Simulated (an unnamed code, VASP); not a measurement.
# H18C11O9 (amorphous polycarbonate of ethylene at 300 K) in two plane-wave programs, part 2 of 2

Aim: how closely do two programs agree when they are given the same cell, functional and k mesh? Of the first pair: The structure shown is the start of the unnamed-code relaxation below; VASP solves that cell, so the two are compared at the walk's first step.

VASP 6.6.1 and the unnamed code.

So far. Step 3 (VASP: single point, LDA, start cell, pair 1): The run ends at a pressure of 2.28 GPa, with forces up to 1.5 eV/Å.

### 4. Comparison

Known differences besides the potentials themselves: the two LDA forms differ slightly; fixed occupations in the unnamed code, narrow Gaussian smearing in VASP; the cutoff is 420 eV in the unnamed code and 520 eV in VASP (PREC = Accurate, projectors in real space); VASP's log shows a relativistic correction to its local exchange, the unnamed code's none. Total energies have different zeros and are not compared.

Forces on 7 of the 152 atoms, those with the largest forces and the largest differences (eV/Å; atoms numbered as in POSCAR):

```
atom        unnamed x, y, z            VASP x, y, z
 C41  -0.353, 0.119, -0.246   -0.678, 0.159, -0.409
 O46  -0.261, -0.161, 0.262   -0.641, -0.330, 0.707
 O49  -0.354, 0.026, -0.275  -0.738, -0.051, -0.761
 O52   -0.760, 0.268, 0.103    -1.303, 0.559, 0.217
 O55   0.458, 0.400, -0.040    0.935, 0.809, -0.082
 O58  0.235, -0.285, -0.007   0.581, -0.780, -0.123
 O79    0.771, 0.011, 0.349    1.317, -0.034, 0.624
```

The forces differ by 128 meV/Å r.m.s., which is 56.9 % of the r.m.s. force of 0.226 eV/Å (both taken over all components).

### 5. The unnamed code: relaxation, LDA

This run makes the geometry at which the two programs are then compared.

The structure compared here is the end of the unnamed-code relaxation.

This is the run of step 2 again, met here at its other cell.

### 6. VASP: single point, LDA, relaxed atoms in a fixed cell, pair 2

The same cell, functional (in two slightly different forms) and mesh now go to VASP, with its own data sets.

INCAR

```
SYSTEM = H18C11O9
PREC = Accurate
ENCUT = 600
EDIFF = 1E-06
NELM = 120
ISMEAR = 0
SIGMA = 0.01
LREAL = Auto
ALGO = Normal
GGA = CA
NBANDS = 338
LORBIT = 11
LWAVE = .FALSE.
LCHARG = .FALSE.
ISIF = 2
LASPH = .TRUE.
GGA_COMPAT = .FALSE.
EFERMI = MIDGAP
```

POSCAR

```
H18C11O9
1.0
   10.8459400000      0.1101500000     -0.1760200000
    0.1090500000     10.7516900000      0.1197900000
   -0.1742600000      0.1197900000     11.2817700000
C O H
44 36 72
Direct
    0.0861700000      0.5345700000      0.8693800000
    0.0149100000      0.3665300000      0.7627600000
    0.9377600000      0.2211700000      0.6310100000
    0.9619700000      0.1783500000      0.5098800000
    0.0961300000      0.0438900000      0.4185900000
    0.2455000000      0.9221300000      0.3315700000
    0.2775500000      0.0071900000      0.2315600000
    0.3717400000      0.1884100000      0.2957300000
    0.4913200000      0.3590400000      0.3531300000
    0.6095400000      0.3678400000      0.4247700000
    0.7230200000      0.3760400000      0.3512300000
    0.3437900000      0.7397400000      0.5816900000
    0.3635500000      0.7590200000      0.7869600000
    0.3422600000      0.7815300000      0.9920000000
    0.4072700000      0.6905600000      0.0764100000
    0.5081900000      0.7061700000      0.2593900000
    0.6068500000      0.7334700000      0.4408100000
    0.7332900000      0.7647100000      0.4014600000
    0.7275500000      0.9824200000      0.3560900000
    0.6606900000      0.0433300000      0.1653900000
    0.5853700000      0.9915800000      0.0657200000
    0.6448200000      0.8798000000      0.0109800000
    0.7176700000      0.9324000000      0.7154100000
    0.5462900000      0.0486500000      0.6529700000
    0.3794100000      0.1757900000      0.5966500000
    0.3167600000      0.2928700000      0.6320400000
    0.4478200000      0.4457900000      0.7059900000
    0.6062200000      0.5804200000      0.7574900000
    0.7254400000      0.5105800000      0.7794100000
    0.8675600000      0.5958800000      0.6518000000
[... 116 atom lines left out ...]
    0.9746900000      0.0311700000      0.8911300000
    0.1141100000      0.8031700000      0.8013100000
    0.0052200000      0.8962300000      0.7190600000
    0.2562000000      0.9852900000      0.8208400000
    0.2194200000      0.9568400000      0.6686300000
    0.1466600000      0.0817900000      0.7401300000
```

KPOINTS

```
Automatic mesh
0
Gamma
1 1 1
0 0 0
```

Potentials, in the order of the species: C, O and H (LDA family, release 64).

Started as:

```
> export OMP_NUM_THREADS=4
> mpirun -np 1 vasp_gam
```

Numbers of over 12 decimals in the logs are rounded to 6 here.

The log of the run:

```text
[... set-up lines as in an earlier step ...]
 entering main loop
       N       E                     dE             d eps       ncg     rms          rms(c)
DAV:   1     0.376354284978E+04    0.37635E+04   -0.28473E+05   684   0.149E+03
DAV:   2    -0.672844287593E+03   -0.44364E+04   -0.42152E+04   846   0.339E+02
DAV:   3    -0.104625467603E+04   -0.37341E+03   -0.36986E+03   832   0.100E+02
DAV:   4    -0.105424221072E+04   -0.79875E+01   -0.79518E+01   840   0.158E+01
[...]
DAV:  16    -0.975814937980E+03    0.22484E-04   -0.21624E-05   840   0.258E-02    0.686E-03
DAV:  17    -0.975814934603E+03    0.33771E-05   -0.27728E-05   840   0.168E-02    0.465E-03
DAV:  18    -0.975814934625E+03   -0.21144E-07   -0.72448E-06   832   0.640E-03
   1 F= -.97581493E+03 E0= -.97581493E+03  d E =0.000000E+00
```

Parts of OUTCAR (step 6):

```text
  FREE ENERGIE OF THE ION-ELECTRON SYSTEM (eV)
  ---------------------------------------------------
  free  energy   TOTEN  =      -975.8149346245 eV

  energy  without entropy=     -975.8149346245  energy(sigma->0) =     -975.81493462
```

The run ends at a pressure of 0.81 GPa, with forces up to 0.59 eV/Å.

### 7. Comparison

What differs besides the data sets and the points named for the pairs above, as far as they apply: the cutoff is 420 eV in the unnamed code and 600 eV in VASP (PREC = Accurate, projectors in real space). Total energies have different zeros and are not compared.

The two programs side by side:

```
              quantity  unnamed  VASP  difference
        pressure (GPa)    0.11   0.81       -0.70
gap on the k mesh (eV)   5.745  5.732      +0.012
```

Forces on 7 of the 152 atoms, those with the largest forces and the largest differences (eV/Å; atoms numbered as in POSCAR):

```
atom        unnamed x, y, z            VASP x, y, z
 O49  -0.002, 0.001, -0.004  -0.370, -0.070, -0.452
 O52   -0.010, 0.003, 0.001    -0.508, 0.266, 0.105
 O55    0.006, 0.001, 0.001    0.446, 0.377, -0.031
 O58  0.004, -0.001, -0.001   0.340, -0.468, -0.107
 O67  -0.004, -0.003, 0.006   -0.134, -0.099, 0.565
 O73   -0.010, 0.001, 0.005    -0.233, 0.494, 0.203
 O76   0.009, -0.002, 0.003   0.238, -0.530, -0.055
```

The forces differ by 122 meV/Å r.m.s., where the r.m.s. force is 0.006 eV/Å in the unnamed code and 0.123 eV/Å in VASP: the atoms lie near their places of rest in the unnamed code, so a percentage would say little (all taken over all components). A gap on the mesh is an upper bound, since the band edges may lie between its points.

### 8. Summary of results

| Quantity | Value |
| --- | --- |
| r.m.s. force difference (single point, LDA, start cell, pair 1) | 57 % of the r.m.s. force |
| r.m.s. force difference (single point, LDA, relaxed atoms in a fixed cell, pair 2) | 122 meV/Å |
| difference in pressure (single point, LDA, relaxed atoms in a fixed cell, pair 2) | -0.70 GPa |

What this shows: The r.m.s. force difference is 57 % of the r.m.s. force (single point, LDA, start cell, pair 1), beyond the 3 % picked in this series as the mark of a large difference. What causes the difference of the single point, LDA, start cell, pair 1 pair stays open here. What causes the difference of the single point, LDA, relaxed atoms in a fixed cell, pair 2 pair stays open here. Such differences can come from data sets, numerical settings and the points named under the comparisons, not from the functional's error against experiment.

[Lines on the potential files, build, host, timing and source positions are cut from VASP's logs without a mark.]

[Logs are printed without paths, hosts, clocks, repeated set-up lines and the standing remarks that a program may print on its own settings, such as how far it seeks lower states.]

[Hosts, paths, dates, database ids (printed as entryN), source tags and the programs' standing remarks are cut or masked in the printed files.]

[VASP runs that did not converge can be left out without a line of their own.]
